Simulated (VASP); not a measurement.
Here is the system:

```
TaN
1.0
    0.00000     2.60280     2.60280
    2.60280     0.00000     2.60280
    2.60280     2.60280     0.00000
Ta N
1 1
Cartesian
  0.00000   0.00000   0.00000
  2.60280   2.60280   2.60280
```

These are PBEsol GGA, VASP's PBE PAW potentials (set 64) (plane waves; VASP 6.6.1) values and carry that method's errors. Numerical set-up: 520 eV cut-off, 11×11×11 Γ-centred mesh, first-order Methfessel-Paxton smearing of 0.10 eV, potentials Ta_pv N.

Energy and stress use the plane-wave basis of the starting cell.

Q: The ions, cell shape and volume are relaxed. What does this cell relax into?

A: 
```
TaN
1.0
    0.00000     2.18973     2.18973
    2.18973     0.00000     2.18973
    2.18973     2.18973     0.00000
Ta N
1 1
Direct
  0.00000   0.00000   0.00000
  0.50000   0.50000   0.50000
```
Space group Fm-3m (225), at a tolerance of 0.03 Å.

Q: How do energy and volume change from the first to the last step?

A: The energy (σ→0) changes by -2047.5 meV/atom and the volume by -40.5 %, in 10 ionic steps.

The structure was generated: TaN was put into the rock salt type (Fm-3m), which need not be its known phase. This run relaxes it. Symmetry was kept, so distortions that lower it aren't found. VASP warned that the highest band is occupied, so more bands are needed.
